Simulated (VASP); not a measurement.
# Quasiparticle energies of BaTiO3 in VASP

Wanted: how far GW moves the Kohn-Sham levels of BaTiO3. The cell has space group R3m. The start is a cell from a database of measured crystal structures.

Method: r2SCAN, no spin polarisation; plane waves and PAW (Ba_sv_GW, Ti_sv_GW, O_GW), in the first sound run; inputs show where later runs differ, in VASP 6.6.1.

### Step 1. The starting structure

The structure is trigonal, space group R3m (No. 160). The conventional cell has a = 5.655 Å, b = 5.655 Å, c = 6.955 Å, α = 90.00°, β = 90.00°, γ = 120.00°. Nearest to Ba lie 12 O at 2.79 to 2.89 Å. Ti has 6 O at 1.87 to 2.14 Å nearest. Nearest to O lie 2 Ti at 1.87 to 2.14 Å and 4 Ba at 2.79 to 2.89 Å. Farther neighbours and most contacts between anions are not listed.

As a file:

```cif
data_structure
_symmetry_space_group_name_H-M 'R3m:H'
_symmetry_Int_Tables_number 160
_cell_length_a 5.6547
_cell_length_b 5.6547
_cell_length_c 6.9552
_cell_angle_alpha 90.000
_cell_angle_beta 90.000
_cell_angle_gamma 120.000
_cell_volume 192.60
loop_
_atom_site_label
_atom_site_type_symbol
_atom_site_symmetry_multiplicity
_atom_site_Wyckoff_symbol
_atom_site_fract_x
_atom_site_fract_y
_atom_site_fract_z
_atom_site_occupancy
Ba1 Ba 3 a 0.00000 0.00000 0.00000 1
Ti1 Ti 3 a 0.33333 0.66667 0.15117 1
O1 O 9 b 0.49703 0.99407 0.01157 1
```

### Step 2. Ground state

The orbitals come from a self-consistent r2SCAN run with a tight EDIFF and a narrow smearing. KPOINTS_OPT adds the bands along a path, which shows whether the mesh holds the band edges.

INCAR

```
SYSTEM = BaTiO3
PREC = Accurate
ENCUT = 440
EDIFF = 1E-08
NELM = 100
ISMEAR = 0
SIGMA = 0.01
LREAL = .FALSE.
ALGO = Normal
METAGGA = R2SCAN
LASPH = .TRUE.
NBANDS = 26
LORBIT = 11
LWAVE = .TRUE.
LCHARG = .FALSE.
KPAR = 8
```

POSCAR

```
BaTiO3
1.0
    2.8273666084      1.6323808724      2.3183934932
   -2.8273666084      1.6323808724      2.3183934932
    0.0000000000     -3.2647617449      2.3183934932
Ba Ti O
1 1 3
Direct
    0.0000000000      0.0000000000      0.0000000000
    0.4845000000      0.4845000000      0.4845000000
    0.5086000000      0.5086000000      0.0175000000
    0.0175000000      0.5086000000      0.5086000000
    0.5086000000      0.0175000000      0.5086000000
```

KPOINTS

```
Automatic mesh
0
Gamma
4 4 4
0 0 0
```

KPOINTS_OPT

```
Line mode
12
Line-mode
Reciprocal
  0.00000000   0.00000000   0.00000000 GAMMA
  0.50000000   0.00000000   0.00000000 L

  0.50000000   0.00000000   0.00000000 L
  0.50000000   0.49717121  -0.49717121 B1

  0.50282879   0.50000000   0.49717121 B
  0.50000000   0.50000000   0.50000000 Z

  0.50000000   0.50000000   0.50000000 Z
  0.00000000   0.00000000   0.00000000 GAMMA

  0.00000000   0.00000000   0.00000000 GAMMA
  0.49858561   0.00000000  -0.49858561 X

  0.50141439   0.49858561   0.00000000 Q
  0.50000000   0.50000000   0.00000000 F

  0.50000000   0.50000000   0.00000000 F
  0.50141439   0.50141439   0.49717121 P1

  0.50141439   0.50141439   0.49717121 P1
  0.50000000   0.50000000   0.50000000 Z

  0.50000000   0.00000000   0.00000000 L
  0.50282879   0.49858561   0.49858561 P
```

The projector-augmented-wave data sets are Ba_sv_GW, Ti_sv_GW and O_GW (PBE family, release 64).

Run with:

```bash
$ mpirun -np 8 vasp_std
```

What it wrote:

```text
[banner, memory and clock lines left out]
running    8 mpi-ranks, on    1 nodes
 distrk:  each k-point on    1 cores,    8 groups
 distr:  one band on    1 cores,    1 groups

 POSCAR found type information on POSCAR BaTiO
 POSCAR found :  3 types and       5 ions
|                                                                             |
|           W    W    AA    RRRRR   N    N  II  N    N   GGGG   !!!           |
|           W    W   A  A   R    R  NN   N  II  NN   N  G    G  !!!           |
|           W    W  A    A  R    R  N N  N  II  N N  N  G       !!!           |
|           W WW W  AAAAAA  RRRRR   N  N N  II  N  N N  G  GGG   !            |
|           WW  WW  A    A  R   R   N   NN  II  N   NN  G    G                |
|           W    W  A    A  R    R  N    N  II  N    N   GGGG   !!!           |
|                                                                             |
|     For optimal performance we recommend to set                             |
|       NCORE = 2 up to number-of-cores-per-socket                            |
|     NCORE specifies how many cores store one orbital (NPAR=cpu/NCORE).      |
|     This setting can greatly improve the performance of VASP for DFT.       |
|     The default, NCORE=1 might be grossly inefficient on modern             |
|     multi-core architectures or massively parallel machines. Do your        |
|     Unfortunately you need to use the default for GW and RPA                |
|     calculations (for HF NCORE is supported but not extensively tested      |
|     yet).                                                                   |
|                                                                             |

|                                                                             |
|               ----> ADVICE to this user running VASP <----                  |
|                                                                             |
|     You enforced a specific xc type in the INCAR file but a different       |
|     [... a line on the potential file left out ...]
|     I HOPE YOU KNOW WHAT YOU ARE DOING!                                     |
|                                                                             |

 LDA part: xc-table for (None), standard interpolation
 POSCAR, INCAR and KPOINTS ok, starting setup
 FFT: planning ... GRIDC
 FFT: planning ... GRID_SOFT
 FFT: planning ... GRID
 WAVECAR not read
 entering main loop
       N       E                     dE             d eps       ncg     rms          rms(c)
DAV:   1     0.690248155648E+03    0.69025E+03   -0.17602E+04   676   0.156E+03
DAV:   2     0.208507511239E+02   -0.66940E+03   -0.65750E+03  1126   0.822E+02
DAV:   3    -0.100455702386E+03   -0.12131E+03   -0.11859E+03  1126   0.321E+02
DAV:   4    -0.107116201287E+03   -0.66605E+01   -0.66051E+01  1192   0.876E+01
DAV:   5    -0.107496386251E+03   -0.38018E+00   -0.37807E+00  1152   0.204E+01    0.192E+01
DAV:   6    -0.772666249080E+02    0.30230E+02   -0.49362E+01  1248   0.878E+01    0.560E+00
DAV:   7    -0.780209558738E+02   -0.75433E+00   -0.47121E+00  1198   0.261E+01    0.388E+00
DAV:   8    -0.781082459854E+02   -0.87290E-01   -0.70327E-01  1248   0.119E+01    0.141E+00
DAV:   9    -0.780877182370E+02    0.20528E-01   -0.48026E-01  1272   0.830E+00    0.928E-01
DAV:  10    -0.780727362311E+02    0.14982E-01   -0.51645E-02  1200   0.343E+00    0.299E-01
DAV:  11    -0.780743858361E+02   -0.16496E-02   -0.25345E-02  1192   0.233E+00    0.298E-01
DAV:  12    -0.780727167563E+02    0.16691E-02   -0.64235E-03  1192   0.125E+00    0.423E-02
DAV:  13    -0.780728778683E+02   -0.16111E-03   -0.12303E-03  1244   0.436E-01    0.766E-02
DAV:  14    -0.780727913958E+02    0.86472E-04   -0.23311E-04  1224   0.225E-01    0.220E-02
DAV:  15    -0.780727877648E+02    0.36310E-05   -0.63796E-05  1248   0.921E-02    0.744E-03
DAV:  16    -0.780727875540E+02    0.21080E-06   -0.73523E-06  1184   0.424E-02    0.357E-03
DAV:  17    -0.780727869022E+02    0.65180E-06   -0.89828E-07  1230   0.156E-02    0.110E-03
DAV:  18    -0.780727868129E+02    0.89339E-07   -0.12088E-07  1040   0.494E-03    0.114E-03
DAV:  19    -0.780727867172E+02    0.95682E-07   -0.76964E-08   926   0.397E-03    0.246E-04
DAV:  20    -0.780727867281E+02   -0.10887E-07   -0.75973E-09   664   0.186E-03    0.184E-04
DAV:  21    -0.780727867389E+02   -0.10805E-07   -0.43137E-09   728   0.146E-03    0.643E-05
DAV:  22    -0.780727867520E+02   -0.13061E-07   -0.35711E-09   664   0.914E-04    0.266E-05
DAV:  23    -0.780727867500E+02    0.19463E-08   -0.18473E-09   652   0.835E-04
   1 F= -.78072787E+02 E0= -.78072787E+02  d E =-.113957E-11
 Start KPOINTS_OPT (optional k-point list driver)
k-point batch [1-13\108]
       N       E                     dE             ncg
DAV:   1     0.540900551463E+04   -0.10096E+04      676
DAV:   2    -0.305831533806E+04   -0.84673E+04     1068
DAV:   3    -0.457457570331E+04   -0.15163E+04     1160
DAV:   4    -0.471114241785E+04   -0.13657E+03     1200
DAV:   5    -0.472149445945E+04   -0.10352E+02     1176
DAV:   6    -0.472241695894E+04   -0.92250E+00     1256
DAV:   7    -0.472248214445E+04   -0.65186E-01     1168
DAV:   8    -0.472248727935E+04   -0.51349E-02     1240
DAV:   9    -0.472248757737E+04   -0.29802E-03     1168
DAV:  10    -0.472248760071E+04   -0.23331E-04     1256
DAV:  11    -0.472248760233E+04   -0.16282E-05      960
DAV:  12    -0.472248760249E+04   -0.15834E-06      832
DAV:  13    -0.472248760250E+04   -0.11020E-07      744
DAV:  14    -0.472248760251E+04   -0.17708E-08      720
[...]
k-point batch [105-108\108]
       N       E                     dE             ncg
DAV:   1     0.110656551525E+05   -0.40200E+04      208
DAV:   3     0.804467501158E+04   -0.45533E+03      350
DAV:   4     0.801679360995E+04   -0.27881E+02      368
DAV:   5     0.801558708383E+04   -0.12065E+01      360
DAV:   6     0.801550109107E+04   -0.85993E-01      376
DAV:   7     0.801549678417E+04   -0.43069E-02      360
DAV:   8     0.801549641624E+04   -0.36793E-03      352
DAV:   9     0.801549639835E+04   -0.17884E-04      352
DAV:  10     0.801549639659E+04   -0.17614E-05      368
DAV:  11     0.801549639648E+04   -0.11256E-06      312
DAV:  12     0.801549639647E+04   -0.11940E-07      248
DAV:  13     0.801549639647E+04   -0.90404E-09      224
 writing wavefunctions
```

The job ended after 1.9 min (8 MPI ranks of AMD EPYC 7R43, shared host; peak memory 1.5 GiB; 15 min of CPU time).

Lines that name or quote the potential files are left out of all logs, and their timing lines are given in words.

OUTCAR, selected parts (step 2):

```text
ion  position               nearest neighbor table
   1  0.000  0.000  0.000-
   2  0.484  0.484  0.484-   4 1.87   5 1.87   3 1.87   5 2.14   4 2.14   3 2.14
   3  0.509  0.509  0.017-   2 1.87   2 2.14
   4  0.017  0.509  0.509-   2 1.87   2 2.14
   5  0.509  0.017  0.509-   2 1.87   2 2.14

  LATTYP: Found a trigonal (rhomboedric) cell.
 ALAT       =     4.0042000000
 COS(alpha) =     0.0028448828

 Subroutine GETGRP returns: Found  6 space group operations
 (whereof  6 operations were pure point group operations)

The static configuration has the point symmetry C_3v.

 Found     13 irreducible k-points:

   k-points           NKPTS =     13   k-points in BZ     NKDIM =     13   number of bands    NBANDS=     26

   dimension x,y,z NGX =    28 NGY =   28 NGZ =   28
   dimension x,y,z NGXF=    56 NGYF=   56 NGZF=   56

   ENCUT  =  440.0 eV  32.34 Ry    5.69 a.u.   6.85  6.85  6.85*2*pi/ulx,y,z

   NELECT =      40.0000    total number of electrons

 k-points in reciprocal lattice and weights: Automatic mesh
   0.00000000  0.00000000  0.00000000       0.016
   0.25000000  0.00000000  0.00000000       0.094
   0.50000000  0.00000000  0.00000000       0.047
   0.25000000  0.25000000  0.00000000       0.094
   0.50000000  0.25000000  0.00000000       0.188
  -0.25000000  0.25000000  0.00000000       0.094
   0.50000000  0.50000000  0.00000000       0.047
   0.25000000  0.25000000  0.25000000       0.031
   0.50000000  0.25000000  0.25000000       0.094
  -0.25000000  0.25000000  0.25000000       0.094
   0.50000000  0.50000000  0.25000000       0.094
  -0.25000000  0.50000000  0.25000000       0.094
   0.50000000  0.50000000  0.50000000       0.016

 average (electrostatic) potential at core
       1 -84.3260       2-103.7207       3 -71.7876       4 -71.7876       5 -71.7876

 E-fermi :   5.0646

 k-point     1 :       0.0000    0.0000    0.0000
  band No.  band energies     occupation
    ...
     16       3.6776      2.00000
     17       3.9069      2.00000
     18       4.5326      2.00000
     19       4.6469      2.00000
     20       4.6469      2.00000
     21       7.8128      0.00000
     22       7.8128      0.00000
     23       7.9494      0.00000
     24       9.8795      0.00000
     25       9.8959      0.00000
    ...

 k-point     2 :       0.2500    0.0000    0.0000
  band No.  band energies     occupation
    ...
     16       3.2828      2.00000
     17       3.6057      2.00000
     18       3.8227      2.00000
     19       4.3869      2.00000
     20       4.4064      2.00000
     21       7.8942      0.00000
     22       8.4838      0.00000
     23       8.5730      0.00000
     24       9.8721      0.00000
     25      10.9998      0.00000
    ...

 k-point     3 :       0.5000    0.0000    0.0000
  band No.  band energies     occupation
    ...
     16       2.9713      2.00000
     17       3.3747      2.00000
     18       3.4327      2.00000
     19       4.0732      2.00000
     20       4.1877      2.00000
     21       7.9575      0.00000
     22       9.1932      0.00000
     23       9.2936      0.00000
     24       9.8441      0.00000
     25      11.6439      0.00000
    ...

  Total       -0.5092405     -0.5092405     -0.5241929      0.0000000      0.0000000      0.0000000
  in kB      -12.7084184    -12.7084184    -13.0815640      0.0000000      0.0000000      0.0000000
  external PRESSURE =     -12.8328002 kB  Pullay stress =       0.0000000 kB

  energy-cutoff  :      440.00
  volume of cell :       64.20
      direct lattice vectors                 reciprocal lattice vectors
     2.827366608  1.632380872  2.318393493     0.176843002  0.102100355  0.143777721
    -2.827366608  1.632380872  2.318393493    -0.176843002  0.102100355  0.143777721
     0.000000000 -3.264761745  2.318393493     0.000000000 -0.204200710  0.143777721

 POSITION                                       TOTAL-FORCE (eV/Angst)
 -----------------------------------------------------------------------------------
      0.00000      0.00000      0.00000         0.000000      0.000000     -0.138687
      0.00000     -0.00000      3.36978         0.000000     -0.000000      0.034387
      0.00000      1.60332      2.39884         0.000000      0.032559      0.034767
     -1.38852     -0.80166      2.39884        -0.028197     -0.016279      0.034767
      1.38852     -0.80166      2.39884         0.028197     -0.016279      0.034767
 -----------------------------------------------------------------------------------
    total drift:                                0.000000     -0.000001      0.000798

  FREE ENERGIE OF THE ION-ELECTRON SYSTEM (eV)
  ---------------------------------------------------
  free  energy   TOTEN  =       -78.0727867500 eV

  energy  without entropy=      -78.0727867500  energy(sigma->0) =      -78.07278675

 total charge
# of ion       s       p       d       f       tot
--------------------------------------------------
    1        1.957   4.614   0.111   0.024   6.707
    2        2.217   6.118   1.413   0.041   9.788
    3        1.553   3.465   0.000   0.000   5.018
    4        1.553   3.465   0.000   0.000   5.018
    5        1.553   3.465   0.000   0.000   5.018
--------------------------------------------------
tot          8.832  21.128   1.524   0.065  31.549

[... 3 further parts left out ...]
```

The PAW data sets were made with PBE, which is usual practice but a small mismatch for other functionals.

This step gave:

```yaml
free_energy_toten: -78.0728 eV
fermi_energy: 5.065 eV
pressure: -1.283 GPa
least_gap_on_mesh_and_path: 2.791 eV
least_direct_gap_on_mesh_and_path: 3.137 eV
```

The highest empty bands on the path are converged less tightly, to about 0.1 eV. The electronic bands at the labelled points (eV, zero at the valence-band top; v1 is the highest filled band, c1 the lowest empty one):

```csv
point,v4,v3,v2,v1,c1,c2,c3,c4
Γ,-1.12,-0.49,-0.38,-0.38,2.79,2.79,2.93,4.86
0.45 of the way,-1.38,-1.12,-0.59,-0.58,2.86,3.37,3.45,4.85
L,-1.65,-1.59,-0.95,-0.83,2.94,4.17,4.27,4.82
0.45 of the way,-2.01,-0.87,-0.64,-0.60,3.77,4.31,4.44,6.40
B1,-2.30,-0.01,-0.01,0.00,4.73,4.89,4.89,7.35
jump to B,-2.30,-0.01,-0.01,0.00,4.73,4.89,4.89,7.35
0.45 of the way,-2.30,-0.01,-0.01,0.00,4.73,4.89,4.89,7.35
Z,-2.30,-0.01,-0.01,0.00,4.73,4.89,4.89,7.35
0.45 of the way,-2.35,-0.70,-0.70,-0.51,4.04,4.07,4.07,6.89
Γ,-1.12,-0.49,-0.38,-0.38,2.79,2.79,2.93,4.86
0.55 of the way,-1.62,-1.05,-0.95,-0.43,3.49,3.70,3.94,5.38
X,-1.65,-0.87,-0.83,-0.05,4.25,4.26,4.62,5.48
jump to Q,-1.65,-0.87,-0.83,-0.05,4.25,4.26,4.62,5.48
0.54 of the way,-1.65,-0.87,-0.83,-0.05,4.25,4.26,4.62,5.48
F,-1.65,-0.87,-0.83,-0.05,4.25,4.26,4.62,5.48
0.45 of the way,-2.35,-0.57,-0.56,-0.03,4.40,4.50,4.72,6.66
P1,-2.30,-0.01,-0.01,0.00,4.73,4.89,4.89,7.35
0.46 of the way,-2.30,-0.01,-0.01,0.00,4.73,4.89,4.89,7.35
Z,-2.30,-0.01,-0.01,0.00,4.73,4.89,4.89,7.35
jump to L,-1.65,-1.59,-0.95,-0.83,2.94,4.17,4.27,4.82
0.55 of the way,-2.23,-0.82,-0.49,-0.41,4.14,4.44,4.49,6.81
P,-2.30,-0.01,-0.01,0.00,4.73,4.89,4.89,7.35
```

Of the projections kept (Ba, Ti, O), the largest for each band there; the rest of the weight can lie on other orbitals:

```csv
point,v4,v3,v2,v1,c1,c2,c3,c4
Γ,O 0.98,O 0.83,O 0.87,O 0.87,Ti 0.91,Ti 0.91,Ti 0.85,Ti 0.91
L,O 0.85,O 0.86,O 0.87,O 0.90,Ti 0.91,Ti 0.82,Ti 0.82,Ti 0.92
B1,O 0.63,O 0.99,O 0.99,O 0.99,Ti 0.83,Ti 0.83,Ti 0.83,Ba 0.45
B,O 0.63,O 0.99,O 0.99,O 0.99,Ti 0.83,Ti 0.83,Ti 0.83,Ba 0.46
Z,O 0.63,O 0.99,O 0.99,O 0.99,Ti 0.83,Ti 0.83,Ti 0.83,Ba 0.46
Γ,O 0.98,O 0.83,O 0.87,O 0.87,Ti 0.91,Ti 0.91,Ti 0.85,Ti 0.91
```

The cell has a gap of 2.79 eV on mesh and path. Spin-orbit coupling is left out, which can shift or reorder these edges. Forces of up to 0.14 eV/Å remain in these settings.

[end of part 1 of 4]

[Lines on the potential files, build, host, timing and source positions are cut from VASP's logs without a mark.]

[Logs are printed without paths, hosts, clocks, repeated set-up lines and the standing remarks that a program may print on its own settings, such as how far it seeks lower states.]

[Hosts, paths, dates, database ids (printed as entryN), source tags and the programs' standing remarks are cut or masked in the printed files.]

[Pressures printed for these runs are not shown converged in the cutoff: they can be off by several GPa and have the wrong sign.]

[In band tables of VASP the shares of atoms and orbitals are scaled to a sum of 1 inside the atoms' spheres.]
